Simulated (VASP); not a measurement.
Method: LDA (Ceperley-Alder, Perdew-Zunger), VASP's LDA PAW potentials (set 64) (plane waves; VASP 6.6.1).

VASP input:

File POSCAR:
```
MgSe
1
    0.0000000000     2.4750752299     2.4750752299
    2.4750752299     0.0000000000     2.4750752299
    2.4750752299     2.4750752299     0.0000000000
Mg Se
1 1
Direct
  0.0000000000   0.0000000000   0.0000000000
  0.5000000000   0.5000000000   0.5000000000
```

### INCAR
```
ALGO  =  Normal
EDIFF  =  1E-6
EDIFFG  =  -0.02
ENCUT  =  500
IBRION  =  2
ISIF  =  3
ISMEAR  =  0
LASPH  =  .TRUE.
LCHARG  =  .FALSE.
LMAXMIX  =  4
LREAL  =  .FALSE.
LWAVE  =  .FALSE.
NELM  =  100
NSW  =  40
PREC  =  Accurate
PSTRESS  =  450
SIGMA  =  0.05
SYSTEM  =  MgSe
```

### KPOINTS
```
Automatic mesh
0
Gamma
9 9 9
0 0 0
```

POTCAR, in this order: Mg Se (LDA.64 set). Program: vasp_std.

Output

File OSZICAR:
```
       N       E                     dE             d eps       ncg     rms          rms(c)
DAV:   1     0.226109481087E+02    0.22611E+02   -0.36604E+03   584   0.796E+02
DAV:   2    -0.744370215990E+01   -0.30055E+02   -0.28392E+02   688   0.106E+02
DAV:   3    -0.824589142645E+01   -0.80219E+00   -0.80219E+00   704   0.234E+01
DAV:   4    -0.824777815641E+01   -0.18867E-02   -0.18867E-02   920   0.124E+00
DAV:   5    -0.824777897930E+01   -0.82288E-06   -0.82289E-06   656   0.212E-02    0.394E+00
DAV:   6    -0.800352874931E+01    0.24425E+00   -0.41533E-01   584   0.332E+00    0.261E+00
DAV:   7    -0.794997888273E+01    0.53550E-01   -0.21018E-01   696   0.239E+00    0.112E+00
DAV:   8    -0.794753426114E+01    0.24446E-02   -0.51125E-03   624   0.501E-01    0.219E-01
DAV:   9    -0.794751414197E+01    0.20119E-04   -0.70939E-05   856   0.692E-02    0.116E-01
DAV:  10    -0.794751246511E+01    0.16769E-05   -0.31026E-05   680   0.304E-02    0.311E-02
DAV:  11    -0.794751183961E+01    0.62551E-06   -0.18921E-06   528   0.856E-03
   1 F= 0.56969391E+00 E0= 0.56969391E+00  d E =0.569694E+00
       N       E                     dE             d eps       ncg     rms          rms(c)
DAV:   1    -0.693781231929E+01    0.10097E+01   -0.21820E+01   736   0.327E+01    0.753E+00
DAV:   2    -0.618044438162E+01    0.75737E+00   -0.12131E+00   616   0.681E+00    0.246E+00
DAV:   3    -0.599613850466E+01    0.18431E+00   -0.62613E-01   576   0.459E+00    0.190E+00
DAV:   4    -0.599117515614E+01    0.49633E-02   -0.61402E-03   608   0.683E-01    0.521E-01
DAV:   5    -0.598981728373E+01    0.13579E-02   -0.32746E-03   624   0.360E-01    0.694E-02
DAV:   6    -0.598979959724E+01    0.17686E-04   -0.27124E-05   752   0.616E-02    0.544E-02
DAV:   7    -0.598979907553E+01    0.52171E-06   -0.18028E-06   568   0.860E-03
   2 F= 0.89147495E+00 E0= 0.89147495E+00  d E =0.321781E+00
       N       E                     dE             d eps       ncg     rms          rms(c)
DAV:   1    -0.789791226265E+01   -0.19081E+01   -0.88538E+00   624   0.183E+01    0.380E+00
DAV:   2    -0.755650658646E+01    0.34141E+00   -0.65816E-01   568   0.491E+00    0.154E+00
DAV:   3    -0.748193645519E+01    0.74570E-01   -0.30674E-01   568   0.309E+00    0.683E-01
DAV:   4    -0.748063867347E+01    0.12978E-02   -0.17321E-03   600   0.376E-01    0.512E-01
DAV:   5    -0.747933899250E+01    0.12997E-02   -0.52375E-04   720   0.223E-01    0.474E-02
DAV:   6    -0.747932998762E+01    0.90049E-05   -0.58861E-06   680   0.213E-02    0.335E-02
DAV:   7    -0.747932886190E+01    0.11257E-05   -0.18054E-06   440   0.836E-03    0.623E-03
DAV:   8    -0.747932884905E+01    0.12845E-07   -0.36958E-08   320   0.185E-03
   3 F= 0.46453023E+00 E0= 0.46453023E+00  d E =-.105164E+00
       N       E                     dE             d eps       ncg     rms          rms(c)
DAV:   1    -0.745638114252E+01    0.22948E-01   -0.39915E-03   648   0.405E-01    0.861E-02
DAV:   2    -0.745623065312E+01    0.15049E-03   -0.28295E-04   608   0.100E-01    0.323E-02
DAV:   3    -0.745619807704E+01    0.32576E-04   -0.13125E-04   568   0.641E-02    0.183E-02
DAV:   4    -0.745619748804E+01    0.58900E-06   -0.81409E-07   552   0.801E-03
   4 F= 0.46430884E+00 E0= 0.46430884E+00  d E =-.105385E+00
```

OUTCAR:
```
------------------------ aborting loop because EDIFF is reached ----------------------------------------
  FORCE on cell =-STRESS in cart. coord.  units (eV):
  Direction    XX          YY          ZZ          XY          YZ          ZX
  --------------------------------------------------------------------------------------
  Total        7.9038166      7.9038166      7.9038166      0.0000000      0.0000000      0.0000000
  in kB      449.0517791    449.0517791    449.0517791      0.0000000      0.0000000      0.0000000
  external PRESSURE =      -0.9482209 kB  Pullay stress =     450.0000000 kB
  volume of cell :       28.20
      direct lattice vectors                 reciprocal lattice vectors
    -0.000000000  2.415870623  2.415870623    -0.206964725  0.206964725  0.206964725
     2.415870623  0.000000000  2.415870623     0.206964725 -0.206964725  0.206964725
     2.415870623  2.415870623  0.000000000     0.206964725  0.206964725 -0.206964725
 POSITION                                       TOTAL-FORCE (eV/Angst)
 -----------------------------------------------------------------------------------
      2.41587      0.00000      2.41587        -0.000000     -0.000000     -0.000000
      2.41587      2.41587      2.41587         0.000000      0.000000      0.000000
 -----------------------------------------------------------------------------------
    total drift:                                0.000000      0.000000      0.000000
  FREE ENERGIE OF THE ION-ELECTRON SYSTEM (eV)
  ---------------------------------------------------
  free  energy   TOTEN  =        -7.4561974880 eV

  energy  without entropy=       -7.4561974880  energy(sigma->0) =       -7.45619749
  enthalpy is  TOTEN    =         0.4643088402 eV   P V=        7.9205063283

 reached required accuracy - stopping structural energy minimisation
```
(Selected blocks of OUTCAR.)

File CONTCAR:
```
MgSe
   1.00000000000000
    -0.0000000000000000    2.4158706226072266    2.4158706226072266
     2.4158706226072266    0.0000000000000000    2.4158706226072266
     2.4158706226072266    2.4158706226072266    0.0000000000000000
  Mg              Se
     1     1
Direct
     0.0000000000000000    1.0000000000000000    0.0000000000000000
     0.5000000000000000    0.5000000000000000    0.5000000000000000
```

Energy and stress use the plane-wave basis of the starting cell.

The compound is MgSe in the rock salt structure. This run relaxes it under an external pressure of 45 GPa. Symmetry was kept, so distortions that lower it aren't found.
